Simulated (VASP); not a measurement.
# C in VASP: single point with PBEsol+D4

Aim: the single point of C with PBEsol+D4.

All numbers are computed with VASP 6.6.1; they aren't measurements. Logs are shortened: lines on timing, memory, paths and dates and some standing lists are left out, and cuts for length are marked.

## 1. The cell of the first run

The cell holds a slab with vacuum, 6 atoms: a = 4.166 Å, b = 4.166 Å, c = 25.220 Å, α = 90.00°, β = 90.00°, γ = 120.00°.

## 2. Single point, PBEsol+D4

File INCAR:

```
PREC = Accurate
ENCUT = 520
EDIFF = 1E-6
ISMEAR = 0
SIGMA = 0.04
LREAL = F
LASPH = T
NELM = 120
ALGO = Normal
ISIF = 2
LWAVE = F
LCHARG = F
LDIPOL = T
IDIPOL = 3
DIPOL = 0.5 0.5 0.297
GGA = PS
IVDW = 13
NBANDS = 21
GGA_COMPAT = F
NELMDL = -8
```

File KPOINTS:

```
Automatic mesh
0
Gamma
  9 9 1
```

File POSCAR:

```
C
1.0
    0.0000000000      4.1661681265      0.0000000000
   -3.6080074340     -2.0830840633      0.0000000000
    0.0000000000      0.0000000000     25.2200000000
C
6
Direct
    0.6666670000      0.6666670000      0.2974938025
    0.3332640201      0.9999582692      0.2974938390
    0.9999729125      0.3332640334      0.2974938088
    0.3332639722      0.3332639869      0.2974938211
    0.9999729132      0.6666671864      0.2974937898
    0.6666671815      0.9999582526      0.2974938259
```

Potentials or basis: VASP PAW PBE potentials, release 64 (C).

Run with:

```sh
cat potpaw_PBE.64/C/POTCAR > POTCAR
mpirun -np 1 vasp_std > vasp.out
```

OUTCAR:

```text
PREC = Accurate
   ENCUT = 520
   EDIFF = 1E-6
   ISMEAR = 0
   LREAL = F
   LASPH = T
   NELM = 120
   ISIF = 2
   GGA = PS
   IVDW = 13
   NELMDL = -8

 ion  position               nearest neighbor table
   1  0.667  0.667  0.297-   6 1.39   5 1.39   4 1.39
   2  0.333  1.000  0.297-   5 1.39   4 1.39   6 1.39
   3  1.000  0.333  0.297-   4 1.39   6 1.39   5 1.39
   4  0.333  0.333  0.297-   3 1.39   2 1.39   1 1.39
   5  1.000  0.667  0.297-   2 1.39   1 1.39   3 1.39
   6  0.667  1.000  0.297-   1 1.39   3 1.39   2 1.39

  LATTYP: Found a hexagonal cell.
 ALAT       =     4.1661681265
 C/A-ratio  =     6.0535243020

  Lattice vectors:

 A1 = (   0.0000000000,   4.1661681265,   0.0000000000)
 A2 = (  -3.6080074340,  -2.0830840633,   0.0000000000)
 A3 = (   0.0000000000,   0.0000000000,  25.2200000000)

Analysis of symmetry for initial positions (statically):
=====================================================================
 Subroutine PRICEL returns:
 Original cell was already a primitive cell.

 Routine SETGRP: Setting up the symmetry group for a
 hexagonal supercell.

 Subroutine GETGRP returns: Found 12 space group operations
 (whereof  1 operations were pure point group operations)
 out of a pool of 24 trial point group operations.

The static configuration has the point symmetry C_1 .
 The point group associated with its full space group is D_3h.

Analysis of symmetry for dynamics (positions and initial velocities):
=====================================================================
 Subroutine PRICEL returns:
 Original cell was already a primitive cell.

 Routine SETGRP: Setting up the symmetry group for a
 hexagonal supercell.

 Subroutine GETGRP returns: Found 12 space group operations
 (whereof  1 operations were pure point group operations)
 out of a pool of 24 trial point group operations.

The dynamic configuration has the point symmetry C_1 .
 The point group associated with its full space group is D_3h.

 Subroutine INISYM returns: Found 12 space group operations
 (whereof  1 operations are pure point group operations),
 and found     1 'primitive' translations

----------------------------------------------------------------------------------------

                                     Primitive cell

  volume of cell :     379.0961

  direct lattice vectors                    reciprocal lattice vectors
[... 91 lines left out ...]
   TEBEG  =    0.0;   TEEND  =   0.0 temperature during run
   PSTRESS=    0.0 pullay stress
   NELECT =      24.0000    total number of electrons
   NUPDOWN=      -1.0000    fix difference up-down
   EMIN   =  10.00;   EMAX   =-10.00  energy-range for DOS
   EFERMI =   0.00;   METHOD = LEGACY
   ISMEAR =     0;   SIGMA  =   0.04  broadening in eV -4-tet -1-fermi 0-gaus
   EFERMI_NEDOS =   21; number of points for ismear=-14 and -15
   IALGO  =     38    algorithm
   IMIX   =      4    mixing-type and parameters
     AMIX     =   0.40;   BMIX     =  1.00
     AMIX_MAG =   1.60;   BMIX_MAG =  1.00
  volume/ion in A,a.u.               =      63.18       426.38
  Fermi-wavevector in a.u.,A,eV,Ry     =   0.652472  1.232994  5.792275  0.425720
  Thomas-Fermi vector in A             =   1.722404
   LORBIT       =      0    0 simple, 1 ext, 2 COOP (PROOUT), +10 PAW based schemes
   GGA     = PS    functional components
   LHFCALC =     F    Hartree Fock is set to
   AEXX    =    0.0000 exact exchange contribution
   IVDW    =    13    specifies the selected vdW correction
   LEPSILON=     F    determine dielectric tensor
   LRPA    =     F    only Hartree local field effects (RPA)
 non-spin polarized calculation
 Gauss-broadening in eV      SIGMA  =   0.04
  energy-cutoff  :      520.00
  volume of cell :      379.10
 maximum number of plane-waves:     10251
 NGX is ok and might be reduce to    32
   NGX = 15   NGY = 15   NGZ = 93

 dipolmoment           0.000000      0.000000      0.000000 electrons x Angstroem

 number of electron      24.0000000 magnetization

 dipolmoment           0.000000      0.000000     -0.000000 electrons x Angstroem

 Free energy of the ion-electron system (eV)
  ---------------------------------------------------
  ext. energy  EPLUGINS =         0.00000000
  ---------------------------------------------------
  free energy    TOTEN  =       -57.61728700 eV

  energy without entropy =      -57.61617535  energy(sigma->0) =      -57.61673118

 E-fermi :  -2.8845     XC(G=0):  -1.7352

 val. band max:       -2.8865404920   @ k =   0.0000   0.0000   0.0000
 cond. band min:      -2.8825344777   @ k =   0.0000   0.0000   0.0000
 fundamental gap:      0.0040060143
 Fermi energy:        -2.8845358381

 k-point     1 :       0.0000    0.0000    0.0000
  band No.  band energies     occupation
      1     -22.9735      2.00000
      2     -15.6359      2.00000
      3     -15.6359      2.00000
      4     -15.6331      2.00000
      5     -15.6331      2.00000
      6     -14.0456      2.00000
[... 277 lines left out ...]
     20       4.8900      0.00000
     21       4.8965      0.00000

------------------------ aborting loop because EDIFF is reached ----------------------------------------

 vacuum level on the upper side and lower side of the slab       (xc-potential included)        -0.007        -0.007

  DFT-D4 for vdW energy calculation

  Edisp (eV):   -0.30636

  FORCE on cell =-STRESS in cart. coord.  units (eV):
  Direction    XX          YY          ZZ          XY          YZ          ZX
  --------------------------------------------------------------------------------------
  -------------------------------------------------------------------------------------
  Total       9.65715     9.65715    -0.03382     0.00000     0.00000     0.00000
  in kB      40.81412    40.81412    -0.14292     0.00000     0.00000     0.00000
  external pressure =       27.16 kB  Pullay stress =        0.00 kB

 VOLUME and BASIS-vectors are now :
 -----------------------------------------------------------------------------
  energy-cutoff  :      520.00
  volume of cell :      379.10
      direct lattice vectors                 reciprocal lattice vectors
     0.000000000  4.166168126  0.000000000    -0.138580646  0.240028719  0.000000000
    -3.608007434 -2.083084063  0.000000000    -0.277161291  0.000000000  0.000000000
     0.000000000  0.000000000 25.220000000     0.000000000  0.000000000  0.039651071

 POSITION                                       TOTAL-FORCE (eV/Angst)
 -----------------------------------------------------------------------------------
     -2.40534      1.38872      7.50279         0.007268     -0.003074      0.000000
     -3.60786     -0.69456      7.50279        -0.000972      0.007831     -0.000000
     -1.20242      3.47184      7.50279        -0.006296     -0.004757      0.000000
     -1.20242      0.69422      7.50279        -0.006296      0.004757      0.000000
     -2.40534      2.77733      7.50279         0.007268      0.003074      0.000000
     -3.60786      0.69445      7.50279        -0.000972     -0.007831     -0.000000
 -----------------------------------------------------------------------------------
    total drift:                               -0.000162     -0.000017     -0.000189

  FREE ENERGIE OF THE ION-ELECTRON SYSTEM (eV)
  ---------------------------------------------------
  free  energy   TOTEN  =       -57.9236483622 eV

  energy  without entropy=      -57.9225367118  energy(sigma->0) =      -57.92309254

 vacuum level on the upper side and lower side of the slab         1.218         1.219
```

OSZICAR:

```text
N       E                     dE             d eps       ncg     rms          rms(c)
DAV:   1     0.173481943017E+03    0.17348E+03   -0.90148E+03   592   0.807E+02
DAV:   2    -0.335445327942E+02   -0.20703E+03   -0.19844E+03   763   0.182E+02
DAV:   3    -0.616859591178E+02   -0.28141E+02   -0.28063E+02   657   0.785E+01
[... 16 lines left out ...]
DAV:  20    -0.576172498334E+02   -0.54534E-04   -0.18295E-06   489   0.434E-03    0.187E-03
DAV:  21    -0.576172781478E+02   -0.28314E-04   -0.28631E-07   434   0.201E-03    0.334E-04
DAV:  22    -0.576172845375E+02   -0.63897E-05   -0.47636E-08   434   0.853E-04    0.407E-04
DAV:  23    -0.576172867700E+02   -0.22324E-05   -0.19950E-08   447   0.582E-04    0.108E-04
DAV:  24    -0.576172870025E+02   -0.23256E-06   -0.16241E-09   478   0.250E-04
   1 F= -.57923648E+02 E0= -.57923093E+02  d E =-.111165E-02
```

It took 2.6 min on 1 thread of Intel Xeon (Emerald Rapids), shared host; peak memory 0.47 GiB.

Results:

- Free energy: -57.9236 eV
- Largest force: 0.008 eV/Å
- Band gap on the k mesh: zero (filled and empty bands touch)
- Dispersion energy per atom: -0.051 eV

Forces on the atoms (eV/Å):
```
C    0.007 -0.003  0.000
C   -0.001  0.008  0.000
C   -0.006 -0.005  0.000
C   -0.006  0.005  0.000
C    0.007  0.003  0.000
C   -0.001 -0.008  0.000
```

Caveat: the PAW data sets were made with another functional, which shifts forces and pressure a little.
